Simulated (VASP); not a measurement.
# NbCl5 in VASP: single point with RPBE+D3(BJ)

Aim: the single point of NbCl5 with RPBE+D3(BJ).

Program: VASP 6.6.1. These are calculated values, not measurements. Logs are shortened: lines on timing, memory, paths and dates and some standing lists are left out, and cuts for length are marked.

**1. The structure**

The cell holds a molecule in a box, 6 atoms: a = 15.000 Å, b = 15.300 Å, c = 15.600 Å, α = 90.00°, β = 90.00°, γ = 90.00°.

**2. Single point, RPBE+D3(BJ)**

The input, INCAR:

```
ALGO = Normal
EDIFF = 1E-6
ENCUT = 520
GGA = RP
ISIF = 2
ISMEAR = -1
IVDW = 12
LASPH = True
LCHARG = False
LREAL = False
LWAVE = False
NBANDS = 33
NELM = 60
PREC = Accurate
SIGMA = 0.01
```

The input, KPOINTS:

```
k-points
0
Gamma
  1 1 1
```

The input, POSCAR:

```
NbCl5
1.0
   15.0000000000      0.0000000000      0.0000000000
    0.0000000000     15.3000000000      0.0000000000
    0.0000000000      0.0000000000     15.6000000000
Nb Cl
1 5
Direct
    0.4618000000      0.5001000000      0.4990700000
    0.4602600000      0.5007800000      0.3496500000
    0.4640300000      0.4986200000      0.6485000000
    0.6138600000      0.5011200000      0.4972400000
    0.3853000000      0.6287900000      0.5012700000
    0.3855800000      0.3711100000      0.4987600000
```

Potentials or basis: VASP PAW PBE potentials, release 64 (Nb_sv, Cl).

Started as:

```bash
cat potpaw_PBE.64/Nb_sv/POTCAR potpaw_PBE.64/Cl/POTCAR > POTCAR
mpirun -np 1 vasp_gam > vasp.out
```

OUTCAR:

```text
EDIFF = 1E-6
   ENCUT = 520
   GGA = RP
   ISIF = 2
   ISMEAR = -1
   IVDW = 12
   LASPH = True
   LREAL = False
   NELM = 60
   PREC = Accurate
 IVDW          = 12

 ion  position               nearest neighbor table
   1  0.462  0.500  0.499-   5 2.28   6 2.28   4 2.28   2 2.33   3 2.33
   2  0.460  0.501  0.350-   1 2.33
   3  0.464  0.499  0.648-   1 2.33
   4  0.614  0.501  0.497-   1 2.28
   5  0.385  0.629  0.501-   1 2.28
   6  0.386  0.371  0.499-   1 2.28

  LATTYP: Found a simple orthorhombic cell.
 ALAT       =    15.0000000000
 B/A-ratio  =     1.0200000000
 C/A-ratio  =     1.0400000000

  Lattice vectors:

 A1 = (  15.0000000000,   0.0000000000,   0.0000000000)
 A2 = (   0.0000000000,  15.3000000000,   0.0000000000)
 A3 = (   0.0000000000,   0.0000000000,  15.6000000000)

Analysis of symmetry for initial positions (statically):
=====================================================================
 Subroutine PRICEL returns:
 Original cell was already a primitive cell.

 Routine SETGRP: Setting up the symmetry group for a
 simple orthorhombic supercell.

 Subroutine GETGRP returns: Found  1 space group operations
 (whereof  1 operations were pure point group operations)
 out of a pool of  8 trial point group operations.

The static configuration has the point symmetry C_1 .

Analysis of symmetry for dynamics (positions and initial velocities):
=====================================================================
 Subroutine PRICEL returns:
 Original cell was already a primitive cell.

 Routine SETGRP: Setting up the symmetry group for a
 simple orthorhombic supercell.

 Subroutine GETGRP returns: Found  1 space group operations
 (whereof  1 operations were pure point group operations)
 out of a pool of  8 trial point group operations.

The dynamic configuration has the point symmetry C_1 .

 Subroutine INISYM returns: Found  1 space group operations
 (whereof  1 operations are pure point group operations),
 and found     1 'primitive' translations

----------------------------------------------------------------------------------------

                                     Primitive cell

  volume of cell :    3580.2000

  direct lattice vectors                    reciprocal lattice vectors
    15.000000000  0.000000000  0.000000000     0.066666667  0.000000000  0.000000000
     0.000000000 15.300000000  0.000000000     0.000000000  0.065359477  0.000000000
     0.000000000  0.000000000 15.600000000     0.000000000  0.000000000  0.064102564

  length of vectors
    15.000000000 15.300000000 15.600000000     0.066666667  0.065359477  0.064102564

  position of ions in fractional coordinates (direct lattice)
     0.461800000  0.500100000  0.499070000
     0.460260000  0.500780000  0.349650000
     0.464030000  0.498620000  0.648500000
     0.613860000  0.501120000  0.497240000
     0.385300000  0.628790000  0.501270000
     0.385580000  0.371110000  0.498760000

  ion indices of the primitive-cell ions
   primitive index   ion index
                 1           1
                 2           2
                 3           3
                 4           4
                 5           5
                 6           6

----------------------------------------------------------------------------------------

 KPOINTS: k-points

Automatic generation of k-mesh.
 Grid dimensions read from file:
 generate k-points for:    1    1    1

 Generating k-lattice:

  Cartesian coordinates                     Fractional coordinates (reciprocal lattice)
     0.066666667  0.000000000  0.000000000     1.000000000  0.000000000  0.000000000
     0.000000000  0.065359477  0.000000000     0.000000000  1.000000000  0.000000000
     0.000000000  0.000000000  0.064102564     0.000000000  0.000000000  1.000000000

  Length of vectors
     0.066666667  0.065359477  0.064102564

  Shift w.r.t. Gamma in fractional coordinates (k-lattice)
     0.000000000  0.000000000  0.000000000

 Subroutine IBZKPT returns following result:
 ===========================================

 Found      1 irreducible k-points:

 Following reciprocal coordinates:
            Coordinates               Weight
  0.000000  0.000000  0.000000      1.000000
   k-points           NKPTS =      1   k-points in BZ     NKDIM =      1   number of bands    NBANDS=     33
   number of dos      NEDOS =    301   number of ions     NIONS =      6
   total plane-waves  NPLWV = ******
   dimension x,y,z NGX =   112 NGY =  120 NGZ =  120
   dimension x,y,z NGXF=   224 NGYF=  240 NGZF=  240
   ions per type =               1   5
   NGX,Y,Z   is equivalent  to a cutoff of  12.41, 13.04, 12.79 a.u.
   NGXF,Y,Z  is equivalent  to a cutoff of  24.83, 26.08, 25.58 a.u.
 SYSTEM =  unknown system
   PREC   = accura    normal or accurate (medium, high low for compatibility)
   ISTART =      0    job   : 0-new  1-cont  2-samecut
   ICHARG =      2    charge: 1-file 2-atom 10-const
   ISPIN  =      1    spin polarized calculation?
   LNONCOLLINEAR =      F non collinear calculations
   LSORBIT =      F    spin-orbit coupling
   LASPH  =      T    aspherical Exc in radial PAW
   ENCUT  =  520.0 eV  38.22 Ry    6.18 a.u.  27.89 28.45 29.01*2*pi/ulx,y,z
   NELM   =     60;   NELMIN=  2; NELMDL= -5     # of ELM steps
   EDIFF  = 0.1E-05   stopping-criterion for ELM
   LREAL  =      F    real-space projection
   EDIFFG = 0.1E-04   stopping-criterion for IOM
   NSW    =      0    number of steps for IOM
   IBRION =     -1    ionic relax: 0-MD 1-quasi-New 2-CG
   NFREE  =      0    steps in history (QN), initial steepest desc. (CG)
   ISIF   =      2    stress and relaxation
   ISYM   =      2    0-nonsym 1-usesym 2-fastsym
   POTIM  = 0.5000    time-step for ionic-motion
   TEBEG  =    0.0;   TEEND  =   0.0 temperature during run
   PSTRESS=    0.0 pullay stress
   NELECT =      48.0000    total number of electrons
   NUPDOWN=      -1.0000    fix difference up-down
   EMIN   =  10.00;   EMAX   =-10.00  energy-range for DOS
   EFERMI =   0.00;   METHOD = LEGACY
   ISMEAR =    -1;   SIGMA  =   0.01  broadening in eV -4-tet -1-fermi 0-gaus
   EFERMI_NEDOS =   21; number of points for ismear=-14 and -15
   IALGO  =     38    algorithm
   IMIX   =      4    mixing-type and parameters
     AMIX     =   0.40;   BMIX     =  1.00
     AMIX_MAG =   1.60;   BMIX_MAG =  1.00
  volume/ion in A,a.u.               =     596.70      4026.73
  Fermi-wavevector in a.u.,A,eV,Ry     =   0.388913  0.734940  2.057930  0.151254
  Thomas-Fermi vector in A             =   1.329782
   LORBIT       =      0    0 simple, 1 ext, 2 COOP (PROOUT), +10 PAW based schemes
   GGA     = RP    functional components
   LHFCALC =     F    Hartree Fock is set to
   AEXX    =    0.0000 exact exchange contribution
   IVDW    =    12    specifies the selected vdW correction
   LEPSILON=     F    determine dielectric tensor
   LRPA    =     F    only Hartree local field effects (RPA)
 non-spin polarized calculation
  energy-cutoff  :      520.00
  volume of cell :     3580.20
 maximum number of plane-waves:     48187
 NGX is ok and might be reduce to   112
   NGX = 55   NGY = 57   NGZ = 59

 number of electron      48.0000001 magnetization

 Free energy of the ion-electron system (eV)
  ---------------------------------------------------
  ext. energy  EPLUGINS =         0.00000000
  ---------------------------------------------------
  free energy    TOTEN  =       -25.95282287 eV

  energy without entropy =      -25.95282287  energy(sigma->0) =      -25.95282287

 E-fermi :  -7.0059     XC(G=0):  -0.7309

 val. band max:       -7.4254523010   @ k =   0.0000   0.0000   0.0000
 cond. band min:      -4.5678699314   @ k =   0.0000   0.0000   0.0000
 fundamental gap:      2.8575823697
 Fermi energy:        -7.0058642235

 k-point     1 :       0.0000    0.0000    0.0000
  band No.  band energies     occupation
      1     -62.4025      2.00000
      2     -38.4689      2.00000
      3     -38.4661      2.00000
      4     -38.3775      2.00000
      5     -20.9105      2.00000
      6     -20.6032      2.00000
[... 25 lines left out ...]
     32       0.3771      0.00000
     33       0.4203      0.00000

------------------------ aborting loop because EDIFF is reached ----------------------------------------

 Edisp (eV)   -2.69557

 E8    (eV) :    -1.7399

  FORCE on cell =-STRESS in cart. coord.  units (eV):
  Direction    XX          YY          ZZ          XY          YZ          ZX
  --------------------------------------------------------------------------------------
  -------------------------------------------------------------------------------------
  Total      -0.69431    -0.67457    -1.11660    -0.01256    -0.04658     0.00430
  in kB      -0.31071    -0.30188    -0.49969    -0.00562    -0.02084     0.00192
  external pressure =       -0.37 kB  Pullay stress =        0.00 kB

 VOLUME and BASIS-vectors are now :
 -----------------------------------------------------------------------------
  energy-cutoff  :      520.00
  volume of cell :     3580.20
      direct lattice vectors                 reciprocal lattice vectors
    15.000000000  0.000000000  0.000000000     0.066666667  0.000000000  0.000000000
     0.000000000 15.300000000  0.000000000     0.000000000  0.065359477  0.000000000
     0.000000000  0.000000000 15.600000000     0.000000000  0.000000000  0.064102564

 POSITION                                       TOTAL-FORCE (eV/Angst)
 -----------------------------------------------------------------------------------
      6.92700      7.65153      7.78549         0.000915     -0.002629      0.004761
      6.90390      7.66193      5.45454        -0.001477      0.011246      0.221690
      6.96045      7.62889     10.11660        -0.003017     -0.005847     -0.225585
      9.20790      7.66714      7.75694        -0.180069     -0.004834      0.004628
      5.77950      9.62049      7.81981         0.089426     -0.151248     -0.016492
      5.78370      5.67798      7.78066         0.094222      0.153312      0.010997
 -----------------------------------------------------------------------------------
    total drift:                                0.000259     -0.000388     -0.000074

  FREE ENERGIE OF THE ION-ELECTRON SYSTEM (eV)
  ---------------------------------------------------
  free  energy   TOTEN  =       -28.6483901276 eV

  energy  without entropy=      -28.6483901276  energy(sigma->0) =      -28.64839013
```

Wall time 5 min (1 thread of AMD EPYC 7R13 (Zen 3), shared host); peak memory 2.1 GiB.

Results:

| Item | Value |
| --- | --- |
| Free energy | -28.6484 eV |
| Largest force | 0.226 eV/Å |
| Gap between the frontier levels | 2.86 eV |
| Dispersion energy per atom | -0.449 eV |

Forces in eV/Å, atoms in the order of the input:
```
Nb   0.001 -0.003  0.005
Cl  -0.001  0.011  0.222
Cl  -0.003 -0.006 -0.226
Cl  -0.180 -0.005  0.005
Cl   0.089 -0.151 -0.016
Cl   0.094  0.153  0.011
```

Caveat: the PAW data sets were made with another functional, which shifts forces and pressure a little. Expect the measured gap to be larger: semilocal functionals such as RPBE lack the derivative discontinuity.
